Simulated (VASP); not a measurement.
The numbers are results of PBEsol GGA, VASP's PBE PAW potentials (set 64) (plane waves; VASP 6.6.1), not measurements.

VASP ran on this input.

### KPOINTS
```
Automatic mesh
0
Gamma
9 9 6
0 0 0
```

### POSCAR
```
C
1
    2.4900124090     0.0000000000     0.0000000000
    0.0000000000     2.4900124090     0.0000000000
    0.0000000000     0.0000000000     3.5635508180
C
4
Direct
  0.0000000000   0.0000000000   0.0000000000
  0.5000000000   0.0000000000   0.2500000000
  0.5000000000   0.5000000000   0.5000000000
  0.0000000000   0.5000000000   0.7500000000
```

INCAR:
```
SYSTEM  =  C
PREC  =  Accurate; ENCUT  =  620; LREAL  =  .False.
LASPH  =  .True.
EDIFF  =  1E-6; NELM  =  100; ALGO  =  Normal
ISMEAR  =  0; SIGMA  =  0.05
GGA  =  PS
IBRION  =  2; NSW  =  30; ISIF  =  3
EDIFFG  =  -0.01
LWAVE  =  .False.; LCHARG  =  .False.
LATTICE_CONSTRAINTS  =  .FALSE. .FALSE. .TRUE.
```

POTCAR, in this order: C (PBE.64 set). Program: vasp_std.

What VASP printed:

### OUTCAR
```
 ion  position               nearest neighbor table
   1  0.000  0.000  0.000-   2 1.53   4 1.53   4 1.53   2 1.53
   2  0.500  0.000  0.250-   1 1.53   3 1.53   3 1.53   1 1.53
   3  0.500  0.500  0.500-   2 1.53   4 1.53   2 1.53   4 1.53
   4  0.000  0.500  0.750-   1 1.53   3 1.53   1 1.53   3 1.53
  LATTYP: Found a simple tetragonal cell.
 ALAT       =     2.4900124090
 C/A-ratio  =     1.4311377747
 Subroutine PRICEL returns following result:
  LATTYP: Found a body centered tetragonal cell.
 ALAT       =     2.4900124090
 C/A-ratio  =     1.4311377747
 Subroutine GETGRP returns: Found 16 space group operations
The static configuration has the point symmetry D_2d.
 The point group associated with its full space group is D_4h.
The dynamic configuration has the point symmetry D_2d.
 Subroutine INISYM returns: Found 16 space group operations
 Subroutine IBZKPT returns following result:
 Found     60 irreducible k-points:

 Following reciprocal coordinates:
            Coordinates               Weight
  0.000000  0.000000  0.000000      1.000000
  0.111111  0.000000  0.000000      4.000000
  0.222222  0.000000  0.000000      4.000000
...
```

OSZICAR:
```
       N       E                     dE             d eps       ncg     rms          rms(c)
DAV:   1     0.362857098055E+02    0.36286E+02   -0.97871E+03  1440   0.151E+03
DAV:   2    -0.373158312966E+02   -0.73602E+02   -0.67248E+02  2060   0.230E+02
DAV:   3    -0.398996376208E+02   -0.25838E+01   -0.25692E+01  1840   0.414E+01
DAV:   4    -0.399238735491E+02   -0.24236E-01   -0.24183E-01  1784   0.434E+00
DAV:   5    -0.399242794211E+02   -0.40587E-03   -0.40562E-03  1792   0.519E-01    0.814E+00
DAV:   6    -0.388629758762E+02    0.10613E+01   -0.69818E-01  1616   0.668E+00    0.480E+00
DAV:   7    -0.384941342186E+02    0.36884E+00   -0.79613E-01  1608   0.729E+00    0.101E+00
DAV:   8    -0.384948783709E+02   -0.74415E-03   -0.13875E-02  1812   0.102E+00    0.357E-02
DAV:   9    -0.384949147997E+02   -0.36429E-04   -0.10693E-04  1716   0.101E-01    0.233E-02
DAV:  10    -0.384949314025E+02   -0.16603E-04   -0.11641E-05  1776   0.362E-02    0.294E-03
DAV:  11    -0.384949310793E+02    0.32317E-06   -0.41212E-07  1204   0.551E-03
   1 F= -.38494931E+02 E0= -.38494931E+02  d E =-.384949E+02
```

OUTCAR:
```
------------------------ aborting loop because EDIFF is reached ----------------------------------------
  FORCE on cell =-STRESS in cart. coord.  units (eV):
  Direction    XX          YY          ZZ          XY          YZ          ZX
  --------------------------------------------------------------------------------------
  Total        1.5714678      1.5714678     -0.0017504      0.0000000     -0.0000000      0.0000000
  in kB      113.9541322    113.9541322     -0.1269291      0.0000000     -0.0000000      0.0000000
  external PRESSURE =      75.9271118 kB  Pullay stress =       0.0000000 kB
  volume of cell :       22.09
      direct lattice vectors                 reciprocal lattice vectors
     2.490012409  0.000000000  0.000000000     0.401604424  0.000000000  0.000000000
     0.000000000  2.490012409  0.000000000     0.000000000  0.401604424  0.000000000
     0.000000000  0.000000000  3.563550818     0.000000000  0.000000000  0.280618981
 POSITION                                       TOTAL-FORCE (eV/Angst)
 -----------------------------------------------------------------------------------
      0.00000      0.00000      0.00000        -0.000000     -0.000000      0.000000
      1.24501      0.00000      0.89089         0.000000     -0.000000     -0.000000
      1.24501      1.24501      1.78178        -0.000000      0.000000      0.000000
      0.00000      1.24501      2.67266        -0.000000      0.000000     -0.000000
 -----------------------------------------------------------------------------------
    total drift:                                0.000000      0.000000      0.000000
  FREE ENERGIE OF THE ION-ELECTRON SYSTEM (eV)
  ---------------------------------------------------
  free  energy   TOTEN  =       -38.4949310793 eV

  energy  without entropy=      -38.4949310793  energy(sigma->0) =      -38.49493108

 reached required accuracy - stopping structural energy minimisation
```
(Selected blocks of OUTCAR.)

The compound is C in the diamond structure. This cell is a film held at an in-plane strain of -1 % and -1 %.
